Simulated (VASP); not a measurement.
The electronic bands computed for 2H-WS2 monolayer.

Computed with VASP 6.6.1: r2SCAN with rVV10, no spin polarisation; plane waves and PAW (W, S). Run with PAW datasets (W, S), PAW release PBE 64, 12×12×1 k-mesh, ENCUT 350 eV, ISMEAR 0, SIGMA 0.03 eV. All runs are without spin polarisation. The bilayer keeps the monolayer's lattice, and only high-symmetry stackings were tried. Semilocal gaps are too small. Levels against the vacuum, binding and the bilayer's gap are without spin-orbit coupling.

Electronic bands along the path, in eV, zero at the valence-band top; v1 is the highest filled band, c1 the lowest empty one:

```tsv
point	v4	v3	v2	v1	c1	c2	c3	c4
Γ	-2.24	-1.72	-1.72	-0.04	3.14	3.14	3.29	3.29
0.46 of the way	-2.73	-2.24	-1.67	-0.77	2.50	2.79	3.37	4.29
M	-3.61	-2.27	-1.34	-0.97	3.05	3.51	4.46	5.04
0.46 of the way	-3.64	-2.78	-2.27	-0.49	2.77	3.77	4.17	5.13
K	-4.09	-3.43	-2.53	0.00	1.99	3.58	4.34	5.99
0.54 of the way	-3.50	-2.35	-1.40	-0.85	2.23	2.94	3.19	4.75
Γ	-2.24	-1.72	-1.72	-0.04	3.14	3.14	3.29	3.29
```

Of the projections kept (W, S), the largest for each band there; the rest of the weight can lie on other orbitals:

```tsv
point	v4	v3	v2	v1	c1	c2	c3	c4
Γ	S 0.88	W 0.59	W 0.59	W 0.81	W 0.55	W 0.55	S 0.57	S 0.57
M	W 0.58	S 0.72	S 0.79	W 0.74	W 0.97	W 0.92	W 0.65	W 0.62
K	S 0.61	S 0.77	S 0.64	W 0.83	W 0.95	W 0.78	W 0.81	W 0.72
Γ	S 0.88	W 0.59	W 0.59	W 0.81	W 0.55	W 0.55	S 0.57	S 0.57
```

Question: What does this show?

The 18 valence electrons fill 9 bands exactly, which allows a gap. The path shows a direct gap of 1.99 eV (valence top at K, conduction bottom at K).

Measured cost of this study's runs, whether or not they are used above (VASP, WS2, k-mesh 12×12×1, cutoff 350 eV), all on 4 MPI ranks of Intel Xeon Platinum 8488C (Sapphire Rapids), shared host:

| run | level | atoms | runs | wall time |
| --- | --- | --- | --- | --- |
| cell relaxation | r2SCAN+rVV10 | 3 | 2 | 87 s to 3.8 min each |
| SCF and bands | r2SCAN+rVV10 | 3 | 1 | 64 s |
| SCF | r2SCAN+rVV10 | 3 | 2 | 81 to 89 s each |
| SCF and bands | r2SCAN+rVV10, spin-orbit | 3 | 1 | 11 min |
| SCF | r2SCAN+rVV10 | 6 | 5 | 1.7 to 1.9 min each |
| relaxation of atoms | r2SCAN+rVV10 | 6 | 1 | 18 min |
| SCF and bands | r2SCAN+rVV10 | 6 | 1 | 2.8 min |

[Lines on the potential files, build, host, timing and source positions are cut from VASP's logs without a mark.]

[Logs are printed without paths, hosts, clocks, repeated set-up lines and the standing remarks that a program may print on its own settings, such as how far it seeks lower states.]

[Hosts, paths, dates, database ids (printed as entryN), source tags and the programs' standing remarks are cut or masked in the printed files.]

[Runs that stopped without an error message from VASP are left out.]

[In band tables of VASP the shares of atoms and orbitals are scaled to a sum of 1 inside the atoms' spheres.]
